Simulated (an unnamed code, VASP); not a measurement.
# Cross-check of SnO2 between VASP and the unnamed code, part 2 of 3

One calculation is typed for both programs; each brings its own data sets. How far apart do they land? The cell is taken from a series of runs on this material, whose earlier steps may have relaxed, scaled, displaced or heated it; both programs get it as it stands.

VASP 6.6.1 and the unnamed code.

So far: Starting point; the unnamed code: zone-centre phonons, PBE, pair 1.

### 3. VASP: zone-centre phonons, PBE, pair 1

Level of this step: PBE; plane waves and PAW (Sn_d, O) (VASP).

The same cell, functional and mesh now go to VASP, with its own data sets.

Lines of VASP's logs that name or quote its potential files are left out.

INCAR

```
SYSTEM = SnO2
PREC = Accurate
ENCUT = 600
EDIFF = 1E-08
NELM = 120
ISMEAR = 0
SIGMA = 0.01
LREAL = .FALSE.
ALGO = Normal
GGA = PE
NBANDS = 19
LORBIT = 11
LWAVE = .FALSE.
LCHARG = .FALSE.
ISIF = 2
IBRION = 8
LASPH = .TRUE.
GGA_COMPAT = .FALSE.
EFERMI = MIDGAP
NELMDL = -8
KPAR = 2
```

POSCAR

```
SnO2
1.0
    3.1324402815      0.0000000000      0.0000000000
   -1.5662201407      2.7127728596      0.0000000000
    0.0000000000      0.0000000000     28.7000000000
Sn O
1 2
Direct
    0.3333333333      0.6666666667      0.3484320557
    0.6666666666      0.3333333334      0.3912077540
    0.6666666666      0.3333333334      0.3056563575
```

KPOINTS

```
Automatic mesh
0
Gamma
12 12 1
0 0 0
```

Potentials, in the order of the species: Sn_d and O (PBE family, release 64).

Run with:

```console
$ mpirun -np 2 vasp_std
```

Numbers of over 12 decimals in the logs are rounded to 6 here.

Log:

```text
[banner, memory and clock lines left out]
running    2 mpi-ranks, on    1 nodes
 distrk:  each k-point on    1 cores,    2 groups
 distr:  one band on    1 cores,    1 groups

 POSCAR found type information on POSCAR SnO
 POSCAR found :  2 types and       3 ions
 LDA part: xc-table for (Slater+PW92), standard interpolation
 POSCAR, INCAR and KPOINTS ok, starting setup
 FFT: planning ... GRIDC
 FFT: planning ... GRID_SOFT
 FFT: planning ... GRID
 WAVECAR not read
 entering main loop
       N       E                     dE             d eps       ncg     rms          rms(c)
DAV:   1     0.258327662552E+03    0.25833E+03   -0.12210E+04   786   0.124E+03
DAV:   2     0.190563515685E+02   -0.23927E+03   -0.23175E+03   994   0.289E+02
DAV:   3    -0.184384413562E+02   -0.37495E+02   -0.37124E+02   840   0.136E+02
DAV:   4    -0.197038186495E+02   -0.12654E+01   -0.12644E+01  1015   0.308E+01
DAV:   5    -0.197248061492E+02   -0.20987E-01   -0.20986E-01   925   0.384E+00
DAV:   6    -0.197258068716E+02   -0.10007E-02   -0.10007E-02  1040   0.830E-01
DAV:   7    -0.197258320225E+02   -0.25151E-04   -0.25151E-04  1003   0.102E-01
DAV:   8    -0.197258322558E+02   -0.23329E-06   -0.23328E-06  1061   0.108E-02    0.102E+01
DAV:   9    -0.167858128662E+02    0.29400E+01   -0.15427E+01  1155   0.667E+01    0.435E+00
DAV:  10    -0.167618535189E+02    0.23959E-01   -0.10665E+00   778   0.794E+00    0.220E+00
DAV:  11    -0.167296010035E+02    0.32253E-01   -0.14967E-01   984   0.307E+00    0.710E-01
DAV:  12    -0.167243221947E+02    0.52788E-02   -0.18146E-02  1145   0.177E+00    0.152E-01
DAV:  13    -0.167252539192E+02   -0.93172E-03   -0.26232E-03   896   0.500E-01    0.514E-02
DAV:  14    -0.167254204032E+02   -0.16648E-03   -0.57920E-04  1158   0.289E-01    0.265E-02
[...]
DAV:  21    -0.167258123951E+02   -0.89866E-06   -0.45252E-08   789   0.101E-03    0.267E-04
DAV:  22    -0.167258127695E+02   -0.37433E-06   -0.23466E-08   727   0.102E-03    0.942E-05
DAV:  23    -0.167258130679E+02   -0.29840E-06   -0.45487E-09   774   0.469E-04    0.167E-04
DAV:  24    -0.167258132699E+02   -0.20207E-06   -0.32695E-09   670   0.332E-04    0.315E-05
DAV:  25    -0.167258134463E+02   -0.17637E-06   -0.12895E-09   715   0.212E-04    0.840E-05
DAV:  26    -0.167258134829E+02   -0.36557E-07   -0.43986E-10   741   0.185E-04    0.120E-05
DAV:  27    -0.167258135077E+02   -0.24845E-07    0.42150E-11   704   0.888E-05    0.681E-06
DAV:  28    -0.167258135164E+02   -0.86993E-08    0.83673E-11   667   0.641E-05
   1 F= -.16725814E+02 E0= -.16725814E+02  d E =0.000000E+00
 Linear response reoptimize wavefunctions to high precision
DAV:   1    -0.167258135215E+02   -0.51323E-08    0.12583E-10   690   0.403E-05
DAV:   2    -0.167258135215E+02    0.43656E-10    0.12850E-10   666   0.177E-05
 Linear response DOF=           4
 Linear response progress:
  Degree of freedom:   1/  4
       N       E                     dE             d eps       ncg     rms          rms(c)
RMM:   1    -0.199242681600E+00   -0.19924E+00    0.16970E+00  3550   0.173E+01
RMM:   2    -0.205004355436E+00   -0.57617E-02   -0.17332E-02  5086   0.108E+00    0.964E-02
RMM:   3    -0.204674819372E+00    0.32954E-03   -0.14375E-03  5150   0.269E-01    0.530E-02
RMM:   4    -0.204226974811E+00    0.44784E-03   -0.15188E-04  5386   0.922E-02    0.269E-02
RMM:   5    -0.203998666590E+00    0.22831E-03   -0.32774E-05  5369   0.412E-02    0.635E-03
RMM:   6    -0.203995332324E+00    0.33343E-05   -0.54761E-06  5880   0.149E-02    0.275E-03
RMM:   7    -0.204005993211E+00   -0.10661E-04   -0.90520E-07  5822   0.570E-03    0.315E-04
RMM:   8    -0.204006702011E+00   -0.70880E-06   -0.18294E-06  6013   0.242E-03    0.289E-04
RMM:   9    -0.204008848883E+00   -0.21469E-05   -0.14176E-06  5961   0.126E-03    0.299E-05
RMM:  10    -0.204008898260E+00   -0.49378E-07   -0.10833E-06  6277   0.746E-04    0.236E-05
RMM:  11    -0.204008958505E+00   -0.60245E-07   -0.95703E-07  6266   0.544E-04    0.176E-05
RMM:  12    -0.204009023209E+00   -0.64704E-07   -0.79605E-07  6092   0.460E-04    0.254E-06
RMM:  13    -0.204009027410E+00   -0.42008E-08   -0.67938E-07  6032   0.420E-04    0.141E-06
RMM:  14    -0.204009025400E+00    0.20097E-08   -0.59175E-07  5391   0.400E-04    0.194E-06
[...]
RMM:  22    -0.204009027443E+00    0.13623E-08   -0.33257E-07  3981   0.374E-04    0.243E-07
RMM:  23    -0.204009027701E+00   -0.25850E-09   -0.32133E-07  4008   0.374E-04    0.135E-07
RMM:  24    -0.204009027825E+00   -0.12392E-09   -0.30468E-07  4055   0.373E-04    0.314E-07
RMM:  25    -0.204009027281E+00    0.54397E-09   -0.31681E-07  3842   0.373E-04    0.191E-07
RMM:  26    -0.204009027462E+00   -0.18054E-09   -0.31128E-07  3953   0.373E-04    0.140E-07
RMM:  27    -0.204009025971E+00    0.14908E-08   -0.29747E-07  3790   0.373E-04    0.173E-07
RMM:  28    -0.204009025903E+00    0.67537E-10   -0.29603E-07  3739   0.373E-04    0.151E-07
RMM:  29    -0.204009025458E+00    0.44505E-09   -0.29006E-07  3737   0.373E-04    0.163E-07
 first order change of Fermi-energy   0.31901E-05
 force on displaced ion       1 direction 1 :  -9.302   0.000   0.000
 Linear response progress:
  Degree of freedom:   2/  4
       N       E                     dE             d eps       ncg     rms          rms(c)
RMM:   1    -0.247931008041E+00   -0.24793E+00    0.23080E+00   950   0.191E+01
RMM:   2    -0.251310716393E+00   -0.33797E-02   -0.21867E-02  1291   0.122E+00    0.143E-01
RMM:   3    -0.249377871270E+00    0.19328E-02   -0.24329E-03  1375   0.369E-01    0.991E-02
RMM:   4    -0.247657570933E+00    0.17203E-02   -0.14977E-03  1389   0.273E-01    0.540E-02
RMM:   5    -0.247487742725E+00    0.16983E-03   -0.10863E-04  1409   0.741E-02    0.233E-02
RMM:   6    -0.247341193388E+00    0.14655E-03   -0.42567E-05  1378   0.435E-02    0.114E-02
RMM:   7    -0.247379640880E+00   -0.38447E-04   -0.28344E-06  1403   0.157E-02    0.223E-03
RMM:   8    -0.247393472039E+00   -0.13831E-04   -0.39232E-06  1413   0.794E-03    0.173E-03
RMM:   9    -0.247389345037E+00    0.41270E-05   -0.24404E-06  1422   0.615E-03    0.962E-04
RMM:  10    -0.247394288347E+00   -0.49433E-05   -0.12098E-06  1394   0.276E-03    0.304E-04
RMM:  11    -0.247395099239E+00   -0.81089E-06   -0.10052E-06  1435   0.159E-03    0.216E-04
RMM:  12    -0.247393990976E+00    0.11083E-05   -0.79948E-07  1461   0.125E-03    0.128E-04
RMM:  13    -0.247393945878E+00    0.45098E-07   -0.36764E-07  1521   0.683E-04    0.596E-05
RMM:  14    -0.247394401445E+00   -0.45557E-06   -0.47039E-07  1480   0.647E-04    0.439E-05
RMM:  15    -0.247394304076E+00    0.97369E-07   -0.54490E-07  1505   0.472E-04    0.280E-05
RMM:  16    -0.247394325226E+00   -0.21150E-07   -0.39321E-07  1461   0.437E-04    0.205E-05
RMM:  17    -0.247394364101E+00   -0.38875E-07   -0.45109E-07  1467   0.418E-04    0.744E-06
RMM:  18    -0.247394339327E+00    0.24774E-07   -0.50774E-07  1491   0.367E-04    0.415E-06
RMM:  19    -0.247394333878E+00    0.54483E-08   -0.45571E-07  1421   0.361E-04    0.135E-06
RMM:  20    -0.247394339008E+00   -0.51298E-08   -0.41987E-07  1439   0.345E-04    0.560E-07
RMM:  21    -0.247394339223E+00   -0.21532E-09   -0.41827E-07  1313   0.343E-04    0.157E-07
RMM:  22    -0.247394339171E+00    0.52932E-10   -0.44452E-07  1252   0.342E-04    0.142E-07
RMM:  23    -0.247394338409E+00    0.76149E-09   -0.42828E-07  1045   0.342E-04    0.715E-08
 first order change of Fermi-energy  -0.12363E-02
 force on displaced ion       1 direction 3 :  -0.000  -0.000 -22.942
 Linear response progress:
  Degree of freedom:   3/  4
       N       E                     dE             d eps       ncg     rms          rms(c)
RMM:   1    -0.365523553250E+00   -0.36552E+00    0.24016E-01  5943   0.380E+00
RMM:   2    -0.354626771283E+00    0.10897E-01   -0.91520E-03  4714   0.103E+00    0.171E-01
RMM:   3    -0.356270828599E+00   -0.16441E-02   -0.12360E-03  5007   0.282E-01    0.936E-02
RMM:   4    -0.357811903507E+00   -0.15411E-02   -0.39899E-04  4767   0.156E-01    0.154E-02
RMM:   5    -0.357761134091E+00    0.50769E-04   -0.35933E-05  5330   0.445E-02    0.476E-03
RMM:   6    -0.357689929108E+00    0.71205E-04   -0.70650E-06  5537   0.178E-02    0.173E-03
RMM:   7    -0.357697662616E+00   -0.77335E-05   -0.20423E-06  5723   0.703E-03    0.895E-04
RMM:   8    -0.357696993373E+00    0.66924E-06    0.35450E-08  5690   0.315E-03    0.381E-04
RMM:   9    -0.357696621583E+00    0.37179E-06   -0.10076E-06  5813   0.151E-03    0.119E-04
RMM:  10    -0.357697144361E+00   -0.52278E-06   -0.62063E-07  5854   0.853E-04    0.407E-05
RMM:  11    -0.357697075183E+00    0.69178E-07   -0.58559E-07  5967   0.560E-04    0.146E-05
RMM:  12    -0.357697301687E+00   -0.22650E-06   -0.62454E-07  5917   0.455E-04    0.537E-06
RMM:  13    -0.357697287504E+00    0.14183E-07   -0.64624E-07  6233   0.411E-04    0.154E-06
RMM:  14    -0.357697295624E+00   -0.81199E-08   -0.69159E-07  5390   0.388E-04    0.109E-06
RMM:  15    -0.357697298915E+00   -0.32911E-08   -0.69765E-07  4508   0.381E-04    0.677E-07
RMM:  16    -0.357697293504E+00    0.54110E-08   -0.58314E-07  4302   0.377E-04    0.481E-07
RMM:  17    -0.357697293835E+00   -0.33032E-09   -0.73080E-07  4100   0.376E-04    0.380E-07
RMM:  18    -0.357697292691E+00    0.11441E-08   -0.63775E-07  4034   0.375E-04    0.367E-07
RMM:  19    -0.357697292836E+00   -0.14515E-09   -0.66489E-07  4025   0.375E-04    0.426E-07
 first order change of Fermi-energy  -0.88965E-04
 force on displaced ion       2 direction 1 :  -2.016   0.003  -0.001
 Linear response progress:
  Degree of freedom:   4/  4
       N       E                     dE             d eps       ncg     rms          rms(c)
RMM:   1    -0.410669635069E+00   -0.41067E+00    0.22754E-01  1441   0.402E+00
RMM:   2    -0.399735212620E+00    0.10934E-01   -0.13125E-02  1279   0.828E-01    0.206E-01
RMM:   3    -0.400140814993E+00   -0.40560E-03   -0.22935E-03  1327   0.327E-01    0.851E-02
RMM:   4    -0.400527809616E+00   -0.38699E-03   -0.24633E-04  1327   0.125E-01    0.705E-02
RMM:   5    -0.400825237392E+00   -0.29743E-03   -0.21445E-04  1396   0.998E-02    0.248E-02
RMM:   6    -0.401008766193E+00   -0.18353E-03   -0.34548E-05  1440   0.377E-02    0.810E-03
RMM:   7    -0.400910023079E+00    0.98743E-04   -0.46755E-06  1330   0.159E-02    0.154E-03
RMM:   8    -0.400914340785E+00   -0.43177E-05   -0.10750E-06  1344   0.538E-03    0.112E-03
RMM:   9    -0.400898044920E+00    0.16296E-04   -0.14384E-06  1353   0.458E-03    0.503E-04
RMM:  10    -0.400889090025E+00    0.89549E-05   -0.14748E-06  1425   0.273E-03    0.263E-04
RMM:  11    -0.400882358367E+00    0.67317E-05   -0.85838E-07  1458   0.162E-03    0.167E-04
RMM:  12    -0.400880671723E+00    0.16866E-05    0.71950E-08  1395   0.114E-03    0.650E-05
RMM:  13    -0.400879712010E+00    0.95971E-06   -0.29221E-07  1498   0.828E-04    0.468E-05
RMM:  14    -0.400878949346E+00    0.76266E-06   -0.73859E-07  1392   0.703E-04    0.266E-05
[...]
RMM:  25    -0.400878209559E+00   -0.97197E-09   -0.14055E-07  1230   0.407E-04    0.221E-07
RMM:  26    -0.400878209181E+00    0.37825E-09   -0.30292E-07  1165   0.407E-04    0.202E-07
RMM:  27    -0.400878207974E+00    0.12075E-08   -0.45692E-07  1096   0.407E-04    0.369E-07
RMM:  28    -0.400878207252E+00    0.72149E-09   -0.59359E-07  1057   0.407E-04    0.269E-07
RMM:  29    -0.400878207347E+00   -0.95130E-10   -0.20752E-07  1046   0.407E-04    0.143E-07
RMM:  30    -0.400878207500E+00   -0.15252E-09   -0.38909E-07  1027   0.406E-04    0.157E-07
RMM:  31    -0.400878207269E+00    0.23043E-09   -0.55687E-07  1031   0.407E-04    0.719E-07
RMM:  32    -0.400878206943E+00    0.32620E-09   -0.92724E-07  1028   0.406E-04    0.828E-08
 first order change of Fermi-energy  -0.87261E+00
 force on displaced ion       2 direction 3 :   0.000  -0.000 -16.969
 Linear response finished
```

OUTCAR, selected parts (step 3):

```text
ion  position               nearest neighbor table
   1  0.333  0.667  0.348-   3 2.19   3 2.19   3 2.19   2 2.19   2 2.19   2 2.19
   2  0.667  0.333  0.391-   1 2.19   1 2.19   1 2.19
   3  0.667  0.333  0.306-   1 2.19   1 2.19   1 2.19

  LATTYP: Found a hexagonal cell.
 ALAT       =     3.1324402815
 C/A-ratio  =     9.1621858426

 Subroutine GETGRP returns: Found 12 space group operations
 (whereof  6 operations were pure point group operations)

The static configuration has the point symmetry C_3v.
 The point group associated with its full space group is D_3h.

 Found     19 irreducible k-points:

   k-points           NKPTS =     19   k-points in BZ     NKDIM =     19   number of bands    NBANDS=     19

   dimension x,y,z NGX =    28 NGY =   28 NGZ =  240
   dimension x,y,z NGXF=    56 NGYF=   56 NGZF=  480

   ENCUT  =  600.0 eV  44.10 Ry    6.64 a.u.   6.26  6.26 57.32*2*pi/ulx,y,z

   NELECT =      26.0000    total number of electrons

 k-points in reciprocal lattice and weights: Automatic mesh
   0.00000000  0.00000000  0.00000000       0.007
   0.08333333 -0.00000000  0.00000000       0.042
   0.16666667 -0.00000000  0.00000000       0.042
   0.25000000 -0.00000000  0.00000000       0.042
   0.33333333  0.00000000  0.00000000       0.042
   0.41666667 -0.00000000  0.00000000       0.042
   0.50000000 -0.00000000  0.00000000       0.021
   0.08333333  0.08333333  0.00000000       0.042
   0.16666667  0.08333333  0.00000000       0.083
[...]
0.33333333  0.25000000  0.00000000       0.083
   0.33333333  0.33333333  0.00000000       0.014

 average (electrostatic) potential at core
       1-112.4419       2 -80.3028       3 -80.3028

  Total       -0.8914149     -0.8914149      0.0826214     -0.0000000      0.0000000      0.0000000
  in kB       -5.8561520     -5.8561520      0.5427815     -0.0000000      0.0000000      0.0000000
  external PRESSURE =      -3.7231742 kB  Pullay stress =       0.0000000 kB

  energy-cutoff  :      600.00
  volume of cell :      243.88
      direct lattice vectors                 reciprocal lattice vectors
     3.132440282  0.000000000  0.000000000     0.319239925  0.184313257  0.000000000
    -1.566220141  2.712772860  0.000000000     0.000000000  0.368626513  0.000000000
     0.000000000  0.000000000 28.700000000     0.000000000  0.000000000  0.034843206

 POSITION                                       TOTAL-FORCE (eV/Angst)
 -----------------------------------------------------------------------------------
     -0.00000      1.80852     10.00000        -0.000000     -0.000000      0.000000
      1.56622      0.90426     11.22766         0.000000      0.000000      0.065708
      1.56622      0.90426      8.77234         0.000000     -0.000000     -0.065708
 -----------------------------------------------------------------------------------
    total drift:                                0.000002     -0.000001     -0.000088

 Eigenvectors and eigenvalues of the dynamical matrix
 ----------------------------------------------------

   1 f  =   18.517292 THz   116.347579 2PiTHz  617.670387 cm-1    76.581333 meV
             X         Y         Z           dx          dy          dz
     -0.000000  1.808515 10.000000     0.000000   -0.000000    0.000000
      1.566220  0.904258 11.227663    -0.000000    0.000000   -0.707107
      1.566220  0.904258  8.772337    -0.000000    0.000000    0.707107

   2 f  =   14.924362 THz    93.772534 2PiTHz  497.823144 cm-1    61.722176 meV
             X         Y         Z           dx          dy          dz
     -0.000000  1.808515 10.000000     0.000000   -0.000000    0.460500
      1.566220  0.904258 11.227663    -0.000000    0.000000   -0.627670
      1.566220  0.904258  8.772337    -0.000000    0.000000   -0.627670

   3 f  =    9.507014 THz    59.734334 2PiTHz  317.119868 cm-1    39.317835 meV
             X         Y         Z           dx          dy          dz
     -0.000000  1.808515 10.000000     0.373460    0.269114   -0.000000
      1.566220  0.904258 11.227663    -0.509286   -0.366989   -0.000000
      1.566220  0.904258  8.772337    -0.509286   -0.366989   -0.000000

   4 f  =    9.507014 THz    59.734334 2PiTHz  317.119868 cm-1    39.317835 meV
             X         Y         Z           dx          dy          dz
     -0.000000  1.808515 10.000000    -0.269114    0.373460   -0.000000
      1.566220  0.904258 11.227663     0.366989   -0.509286   -0.000000
      1.566220  0.904258  8.772337     0.366989   -0.509286   -0.000000

   5 f/i=    0.004889 THz     0.030721 2PiTHz    0.163093 cm-1     0.020221 meV
             X         Y         Z           dx          dy          dz
     -0.000000  1.808515 10.000000    -0.000000   -0.000000    0.887660
      1.566220  0.904258 11.227663    -0.000000   -0.000000    0.325623
      1.566220  0.904258  8.772337    -0.000000   -0.000000    0.325623

   6 f/i=    0.005044 THz     0.031694 2PiTHz    0.168256 cm-1     0.020861 meV
             X         Y         Z           dx          dy          dz
     -0.000000  1.808515 10.000000    -0.752342   -0.471261   -0.000000
      1.566220  0.904258 11.227663    -0.275847   -0.172788   -0.000000
      1.566220  0.904258  8.772337    -0.275847   -0.172788   -0.000000

   7 f/i=    0.005044 THz     0.031694 2PiTHz    0.168256 cm-1     0.020861 meV
             X         Y         Z           dx          dy          dz
     -0.000000  1.808515 10.000000    -0.471261    0.752342   -0.000000
      1.566220  0.904258 11.227663    -0.172788    0.275847   -0.000000
      1.566220  0.904258  8.772337    -0.172788    0.275847   -0.000000

   8 f/i=    3.107030 THz    19.522048 2PiTHz  103.639380 cm-1    12.849640 meV
             X         Y         Z           dx          dy          dz
     -0.000000  1.808515 10.000000    -0.000000   -0.000000    0.000000
      1.566220  0.904258 11.227663    -0.413403    0.573670    0.000000
      1.566220  0.904258  8.772337     0.413403   -0.573670    0.000000

   9 f/i=    3.107030 THz    19.522048 2PiTHz  103.639380 cm-1    12.849640 meV
             X         Y         Z           dx          dy          dz
     -0.000000  1.808515 10.000000    -0.000000    0.000000   -0.000000
      1.566220  0.904258 11.227663     0.573670    0.413403   -0.000000
      1.566220  0.904258  8.772337    -0.573670   -0.413403   -0.000000

 ELASTIC MODULI CONTR FROM IONIC RELAXATION (kBar)
 Direction    XX          YY          ZZ          XY          YZ          ZX
 --------------------------------------------------------------------------------
 XX          -8.9814     -0.2881    -45.3089     -0.0000      0.0000      0.0000
 YY          -0.2881     -8.9814    -45.3089     -0.0000     -0.0000      0.0000
 ZZ         -45.3089    -45.3089   -442.9386     -0.0000     -0.0000      0.0000
 XY          -0.0000     -0.0000     -0.0000     -4.3466      0.0000      0.0000
 YZ           0.0000     -0.0000     -0.0000      0.0000     -0.0000      0.0000
 ZX           0.0000      0.0000      0.0000      0.0000     -0.0000      0.0000
 --------------------------------------------------------------------------------
```

Energies printed during the response cycles are not total energies of the cell.

### 4. Differences

Known differences besides the potentials themselves: fixed occupations in the unnamed code, narrow Gaussian smearing in VASP; the unnamed code cuts the interaction across the vacuum, VASP repeats the sheet without a dipole correction; the cutoff is 420 eV in the unnamed code and 600 eV in VASP. Total energies have different zeros and are not compared.

Both answers:

```csv
quantity,unnamed code,VASP,difference
"optical mode 1 to 2 (imaginary, printed as negative) (cm⁻¹)",-115.9,-103.6,-12.3
optical mode 3 to 4 (cm⁻¹),312.0,317.1,-1.61 %
optical mode 5 (cm⁻¹),499.0,497.8,+0.24 %
optical mode 6 (cm⁻¹),617.1,617.7,-0.09 %
```

Modes are paired by rising frequency, not by their patterns, so a pair may set unlike modes beside each other; they are those without the splitting of longitudinal modes. Where the cell holds vacuum, a pressure given here is an average over it and none of the material.

(Part 2 of 3 ends here.)

[Lines on the potential files, build, host, timing and source positions are cut from VASP's logs without a mark.]

[Logs are printed without paths, hosts, clocks, repeated set-up lines and the standing remarks that a program may print on its own settings, such as how far it seeks lower states.]

[Hosts, paths, dates, database ids (printed as entryN), source tags and the programs' standing remarks are cut or masked in the printed files.]

[VASP runs that did not converge can be left out without a line of their own.]
